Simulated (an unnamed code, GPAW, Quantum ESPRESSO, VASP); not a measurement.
# Code comparison for V3Re (P1, 4 atoms in the cell)

Self-consistent single point.

```yaml
crystal:
  lattice:
    - [0.00000, 3.00145, 3.00145]
    - [3.00145, 0.00000, 3.00145]
    - [3.00145, 3.00145, 0.00000]
  atoms:
    - { symbol: V, position: [0.76781, 0.74881, 0.74758] }
    - { symbol: V, position: [0.25730, 0.24710, 0.25073] }
    - { symbol: V, position: [0.98491, 0.99468, 0.99541] }
    - { symbol: Re, position: [0.48998, 0.50941, 0.50629] }
```

All programs got the same cell, k-point mesh and kind of occupations (in the unnamed code's words: kpoints.mp_grid.grid = 5 5 5; scf.occupations.method = gaussian; scf.occupations.width = 0.1 eV); potentials, basis and cutoffs are each program's usual ones.

| code | model | pressure (GPa) | largest force (eV/Å) | cutoff |
|---|---|---|---|---|
| GPAW | LDA (Perdew-Wang 92), GPAW PAW datasets LDA (gpaw-data 1.0.1) | -10.04 | 1.134 | 800 eV |
| VASP | LDA (PZ), VASP's LDA PAW potentials (set 64) | -10.50 | 1.141 | 300 eV |
| Quantum ESPRESSO | LDA (PW92), PseudoDojo standard norm-conserving (LDA) pseudopotentials | -10.50 | 1.134 | 85 Ry |
| unnamed code | LDA (PW92), PAW files made with PBE | -10.49 | 1.128 | default |

Size of the force on each atom (eV/Å): Sizes of forces hide their directions.

```json
[
 {"code": "GPAW", "V1": "1.070", "V2": "0.539", "V3": "1.134", "Re4": "0.870"},
 {"code": "VASP", "V1": "1.089", "V2": "0.544", "V3": "1.141", "Re4": "0.889"},
 {"code": "Quantum ESPRESSO", "V1": "1.078", "V2": "0.543", "V3": "1.134", "Re4": "0.883"}
]
```

The spread over the programs that give each value: pressure within 0.46 GPa.

The starting cell comes from a database of computed structures (which also holds hypothetical and non-ambient phases and stackings), without a prior relaxation at this level. Its atoms were displaced at random from the sites of space group no. 225. On the unnamed code's run: Spin-orbit coupling is off. Spin polarisation is off. In the base run, with a pressure of about -10 GPa the cell is away from its equilibrium volume at this level. In the base run, forces exceed 1 eV/Å.

Why do the programs differ, and what cannot be compared?

Differences of this kind can come from the potentials, where these differ, and from what each basis and cutoff leave unconverged. The valence holds different numbers of electrons (GPAW 52, VASP 46, Quantum ESPRESSO 54, the unnamed code 54). The zero of total energies and Fermi levels follows the potentials and each program's conventions, so they are not compared here. The unnamed code's pressure is given at a fixed set of plane waves, as the other plane-wave codes print theirs; with its correction for the finite basis it is -10.40 GPa. The same LDA comes in different parametrisations, which differ slightly.

VASP's run is marked for a possible Pulay error in its stress at this cutoff; no cutoff test was made.

Left out of this page: ABINIT, CP2K, FLEUR and SIESTA (not drawn, or without a comparable value); Elk (stopped by limits of time or memory).

Keys are those of the unnamed code.
